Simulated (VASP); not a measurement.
A convergence study with VASP on KF (rock salt): a few settings are varied, all else stays as given below, so the limit is that of these other settings. The cell's lengths are 1 % over those of the tabulated start and one atom is moved, so it is off equilibrium.

```
KF
1.0
    0.00000     2.70175     2.70175
    2.70175     0.00000     2.70175
    2.70175     2.70175     0.00000
K F
1 1
Direct
  0.00000   0.00000   0.00000
  0.48879   0.51122   0.51121
```

The numbers are results of PBE GGA, VASP's PBE PAW potentials (set 64) (plane waves; VASP), not measurements. The last row used: 700 eV cut-off, 7×7×7 Γ-centred mesh, Gaussian smearing of 0.050 eV, potentials K_sv F.

```
setting                      E (eV/atom)  pressure (GPa)  electronic steps
---------------------------  -----------  --------------  ----------------
ALGO = Normal, EDIFF = 1E-2      -4.1489            2.85                 8
ALGO = Normal, EDIFF = 1E-3      -4.1500            0.53                10
ALGO = Normal, EDIFF = 1E-4      -4.1501            0.35                12
ALGO = Normal, EDIFF = 1E-5      -4.1501            0.32                13
ALGO = Normal, EDIFF = 1E-6      -4.1501            0.31                13
ALGO = Normal, EDIFF = 1E-8      -4.1501            0.29                16
ALGO = Normal, EDIFF = 1E-9      -4.1501            0.29                18
ALGO = Fast, EDIFF = 1E-2        -4.1477            3.13                 8
ALGO = Fast, EDIFF = 1E-3        -4.1499            0.40                11
ALGO = Fast, EDIFF = 1E-4        -4.1501            0.31                13
ALGO = Fast, EDIFF = 1E-5        -4.1501            0.29                17
ALGO = Fast, EDIFF = 1E-6        -4.1501            0.30                20
ALGO = Fast, EDIFF = 1E-7        -4.1501            0.29                23
ALGO = Fast, EDIFF = 1E-8        -4.1501            0.29                28
ALGO = Fast, EDIFF = 1E-9        -4.1501            0.29                32
ALGO = All, EDIFF = 1E-2         -4.1494            0.38                10
ALGO = All, EDIFF = 1E-3         -4.1499            0.31                11
ALGO = All, EDIFF = 1E-4         -4.1501            0.19                14
ALGO = All, EDIFF = 1E-5         -4.1501            0.29                16
ALGO = All, EDIFF = 1E-6         -4.1501            0.29                18
ALGO = All, EDIFF = 1E-7         -4.1501            0.29                21
ALGO = All, EDIFF = 1E-8         -4.1501            0.29                22
ALGO = All, EDIFF = 1E-9         -4.1501            0.29                25
```

Left out are rungs that failed or repeat a setting and relaxations that didn't move; long series are thinned to 24 rows.

The compound is KF in the rock salt structure. The cell was not relaxed at this level, it is distorted from the ideal structure.
